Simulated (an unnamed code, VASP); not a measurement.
# Al (Al wire of staggered 3-rings) in two plane-wave programs, part 2 of 2

Aim: how closely do two programs agree when they are given the same cell, functional and k mesh? Of the first pair: The structure shown is the start of the unnamed-code relaxation below; VASP solves that cell, so the two are compared at the walk's first step.

VASP 6.6.1 and the unnamed code.

So far: The structure; the unnamed code: relaxation, PBE; VASP: single point, PBE, start cell, pair 1.

## 3. VASP: single point, PBE, start cell, pair 1 (continued)

Level of this step: PBE; plane waves and PAW (Al) (VASP).

Numbers of over 12 decimals in the logs are rounded to 6 here.

OUTCAR, selected parts (step 3):

```text
ion  position               nearest neighbor table
   1  0.419  0.646  0.000-   3 2.80   2 2.80   4 2.85   5 2.85   4 2.85   5 2.85
   2  0.419  0.354  0.000-   1 2.80   3 2.80   4 2.85   6 2.85   4 2.85   6 2.85
   3  0.661  0.500  0.000-   1 2.80   2 2.80   5 2.85   6 2.85   5 2.85   6 2.85
   4  0.339  0.500  0.500-   5 2.80   6 2.80   1 2.85   2 2.85   1 2.85   2 2.85
   5  0.581  0.646  0.500-   4 2.80   6 2.80   3 2.85   1 2.85   3 2.85   1 2.85
   6  0.581  0.354  0.500-   5 2.80   4 2.80   3 2.85   2 2.85   3 2.85   2 2.85

  LATTYP: Found a simple orthorhombic cell.
 ALAT       =     4.6850070000
 B/A-ratio  =     2.0490897879
 C/A-ratio  =     2.1415122752

 Subroutine GETGRP returns: Found  8 space group operations
 (whereof  2 operations were pure point group operations)

The static configuration has the point symmetry C_1h.
 The point group associated with its full space group is D_2h.

 Found     10 irreducible k-points:

   k-points           NKPTS =     10   k-points in BZ     NKDIM =     10   number of bands    NBANDS=     15

   dimension x,y,z NGX =    70 NGY =   64 NGZ =   32
   dimension x,y,z NGXF=   140 NGYF=  128 NGZF=   64

   ENCUT  =  400.0 eV  29.40 Ry    5.42 a.u.  16.36 15.66  7.64*2*pi/ulx,y,z

   NELECT =      18.0000    total number of electrons

 k-points in reciprocal lattice and weights: Automatic mesh
   0.00000000  0.00000000  0.00000000       0.056
   0.00000000  0.00000000  0.05555556       0.111
   0.00000000  0.00000000  0.11111111       0.111
   0.00000000  0.00000000  0.16666667       0.111
   0.00000000  0.00000000  0.22222222       0.111
   0.00000000  0.00000000  0.27777778       0.111
   0.00000000  0.00000000  0.33333333       0.111
   0.00000000  0.00000000  0.38888889       0.111
   0.00000000  0.00000000  0.44444444       0.111
   0.00000000  0.00000000  0.50000000       0.056

 average (electrostatic) potential at core
       1 -82.1353       2 -82.1353       3 -82.1380       4 -82.1380       5 -82.1353
       6 -82.1353

 E-fermi :  -1.6060

 k-point     1 :       0.0000    0.0000    0.0000
  band No.  band energies     occupation
    ...
      4      -3.8888      2.00000
      5      -3.4679      2.00000
      6      -3.3305      2.00000
      7      -3.2904      2.00000
      8      -2.9592      2.00000
      9      -0.9708      0.00001
     10      -0.9684      0.00001
     11      -0.0287      0.00000
     12       0.0091      0.00000
     13       0.0226      0.00000
    ...

 k-point     2 :       0.0000    0.0000    0.0556
  band No.  band energies     occupation
    ...
      4      -4.3973      2.00000
      5      -3.3142      2.00000
      6      -3.2742      2.00000
      7      -2.9406      2.00000
      8      -2.9250      2.00000
      9      -1.2934      0.00385
     10      -1.2905      0.00363
     11      -0.0329      0.00000
     12       0.3231      0.00000
     13       0.3578      0.00000
    ...

 k-point     3 :       0.0000    0.0000    0.1111
  band No.  band energies     occupation
    ...
      6      -3.2285      2.00000
      7      -2.8850      2.00000
      8      -2.1849      1.99998
      9      -1.8361      1.98015
     10      -1.8329      1.97884
     11      -0.0510      0.00000
     12       0.3316      0.00000
     13       0.3444      0.00000
     14       0.5317      0.00000
     15       0.9773      0.00000

  Total       -0.7214616     -0.8040552     -8.9409931      0.0000000     -0.0000000      0.0000000
  in kB       -2.5616011     -2.8548558    -31.7456374      0.0000000     -0.0000000      0.0000000
  external PRESSURE =     -12.3873648 kB  Pullay stress =       0.0000000 kB

  energy-cutoff  :      400.00
  volume of cell :      451.24
      direct lattice vectors                 reciprocal lattice vectors
    10.033000000  0.000000000  0.000000000     0.099671085  0.000000000  0.000000000
     0.000000000  9.600000000  0.000000000     0.000000000  0.104166667  0.000000000
     0.000000000  0.000000000  4.685007000     0.000000000  0.000000000  0.213446853

 POSITION                                       TOTAL-FORCE (eV/Angst)
 -----------------------------------------------------------------------------------
      4.20817      6.19958      0.00000         0.034175     -0.033253      0.000000
      4.20817      3.40000      0.00000         0.034175      0.033253     -0.000000
      6.63267      4.79979      0.00000        -0.049977      0.000000      0.000000
      3.40000      4.79979      2.34250         0.049977      0.000000      0.000000
      5.82451      6.19958      2.34250        -0.034175     -0.033253      0.000000
      5.82451      3.40000      2.34250        -0.034175      0.033253     -0.000000
 -----------------------------------------------------------------------------------
    total drift:                                0.000016     -0.000025     -0.000029

  FREE ENERGIE OF THE ION-ELECTRON SYSTEM (eV)
  ---------------------------------------------------
  free  energy   TOTEN  =       -17.4974241488 eV

  energy  without entropy=      -17.4806780340  energy(sigma->0) =      -17.48905109

 total charge
# of ion       s       p       d       tot
------------------------------------------
    1        0.492   0.271   0.000   0.763
    2        0.492   0.271   0.000   0.763
    3        0.491   0.271   0.000   0.762
    4        0.491   0.271   0.000   0.762
    5        0.492   0.271   0.000   0.763
    6        0.492   0.271   0.000   0.763
--------------------------------------------------
tot          2.950   1.625   0.000   4.575

[... 3 further parts left out ...]
```

## 4. Side by side

Known differences besides the potentials themselves: the cutoff is 420 eV in the unnamed code and 400 eV in VASP. Total energies have different zeros and are not compared.

Forces (eV/Å; atoms numbered as in POSCAR):

```tsv
atom	unnamed code x, y, z	VASP x, y, z
Al1	0.033, -0.031, 0.000	0.034, -0.033, 0.000
Al2	0.033, 0.031, 0.000	0.034, 0.033, 0.000
Al3	-0.048, 0.000, 0.000	-0.050, 0.000, 0.000
Al4	0.048, 0.000, 0.000	0.050, 0.000, 0.000
Al5	-0.033, -0.031, 0.000	-0.034, -0.033, 0.000
Al6	-0.033, 0.031, 0.000	-0.034, 0.033, 0.000
```

The forces differ by 1.3 meV/Å r.m.s., which is 4.7 % of the r.m.s. force of 0.028 eV/Å (both taken over all components).

## 5. The unnamed code: relaxation, PBE

This run makes the geometry at which the two programs are then compared. The cell compared in this pair holds 413.89 Å³, against 451.24 Å³ for the pair before.

The structure compared here is the end of the unnamed-code relaxation.

This is the run of step 2 again, met here at its other cell.

## 6. VASP: single point, PBE, cell relaxed in part, pair 2

The same cell, functional, mesh and smearing now go to VASP, with its own data sets.

File INCAR:

```
SYSTEM = Al
PREC = Accurate
ENCUT = 500
EDIFF = 1E-06
NELM = 120
ISMEAR = -1
SIGMA = 0.05
LREAL = .FALSE.
ALGO = Normal
GGA = PE
NBANDS = 15
LORBIT = 11
LWAVE = .FALSE.
LCHARG = .FALSE.
ISIF = 2
LASPH = .TRUE.
GGA_COMPAT = .FALSE.
KPAR = 2
```

File POSCAR:

```
Al
1.0
   10.0330000000      0.0000000000      0.0000000000
    0.0000000000      9.6000000000      0.0000000000
    0.0000000000      0.0000000000      4.2971976369
Al
6
Direct
    0.4185315757      0.6483454367      0.0000000000
    0.4185315757      0.3516105186      0.0000000000
    0.6638986346      0.4999779777      0.0000000000
    0.3360687990      0.4999779777      0.5000000000
    0.5814358580      0.6483454367      0.5000000000
    0.5814358580      0.3516105186      0.5000000000
```

File KPOINTS:

```
Automatic mesh
0
Gamma
1 1 18
0 0 0
```

Potentials, in the order of the species: Al (PBE family, release 64).

Launch:

```
mpirun -np 2 vasp_std
```

Output:

```text
[... set-up lines as in an earlier step ...]
 entering main loop
       N       E                     dE             d eps       ncg     rms          rms(c)
DAV:   1     0.510751720884E+02    0.51075E+02   -0.48349E+03   300   0.765E+02
DAV:   2    -0.159536551316E+02   -0.67029E+02   -0.63133E+02   408   0.115E+02
DAV:   3    -0.196193426207E+02   -0.36657E+01   -0.35107E+01   412   0.285E+01
DAV:   4    -0.197495142684E+02   -0.13017E+00   -0.13012E+00   456   0.686E+00
[...]
DAV:  14    -0.178625986261E+02   -0.17288E-03   -0.71142E-05   377   0.497E-02    0.468E-03
DAV:  15    -0.178626007608E+02   -0.21347E-05   -0.46288E-06   461   0.136E-02    0.197E-03
DAV:  16    -0.178626016105E+02   -0.84973E-06   -0.11933E-06   365   0.703E-03
   1 F= -.17862602E+02 E0= -.17843943E+02  d E =-.373177E-01
```

From OUTCAR (step 6):

```text
  Total       -0.4989185     -0.6686447      0.0264170      0.0000000      0.0000000      0.0000000
  in kB       -1.9313135     -2.5883238      0.1022602      0.0000000      0.0000000      0.0000000
  external PRESSURE =      -1.4724590 kB  Pullay stress =       0.0000000 kB

 POSITION                                       TOTAL-FORCE (eV/Angst)
 -----------------------------------------------------------------------------------
      4.19913      6.22412      0.00000         0.004774     -0.002296     -0.000000
      4.19913      3.37546      0.00000         0.004774      0.002296      0.000000
      6.66090      4.79979      0.00000        -0.005488     -0.000000      0.000000
      3.37178      4.79979      2.14860         0.005488     -0.000000      0.000000
      5.83355      6.22412      2.14860        -0.004774     -0.002296     -0.000000
      5.83355      3.37546      2.14860        -0.004774      0.002296      0.000000
 -----------------------------------------------------------------------------------
    total drift:                                0.000000      0.000000      0.000000

  FREE ENERGIE OF THE ION-ELECTRON SYSTEM (eV)
  ---------------------------------------------------
  free  energy   TOTEN  =       -17.8626016105 eV

  energy  without entropy=      -17.8252839545  energy(sigma->0) =      -17.84394278

[... 1 part as in an earlier step ...]

[... 2 further parts left out ...]
[key lines of the parts left out:]
E-fermi :  -1.1954
```

## 7. Comparison

What differs besides the data sets and the points named for the pairs above, as far as they apply: the cutoff is 420 eV in the unnamed code and 500 eV in VASP; the unnamed code's pressure holds a Pulay correction, VASP's none. Total energies have different zeros and are not compared.

The two programs side by side:

```tsv
quantity	unnamed code	VASP	difference
pressure (GPa)	-0.14	-0.15	0.00
```

## 8. Summary of results

```
r.m.s. force difference (single point, PBE, start cell, pair 1)          : 1.3 meV/Å
difference in pressure (single point, PBE, cell relaxed in part, pair 2) : 0.0050 GPa
```

In words: The r.m.s. force difference is 1.3 meV/Å (single point, PBE, start cell, pair 1), within the 12 meV/Å picked in this series as the mark of a large difference. How closely two codes agree says nothing of how well the functional describes the real material.

[Lines on the potential files, build, host, timing and source positions are cut from VASP's logs without a mark.]

[Logs are printed without paths, hosts, clocks, repeated set-up lines and the standing remarks that a program may print on its own settings, such as how far it seeks lower states.]

[Hosts, paths, dates, database ids (printed as entryN), source tags and the programs' standing remarks are cut or masked in the printed files.]

[VASP runs that did not converge can be left out without a line of their own.]
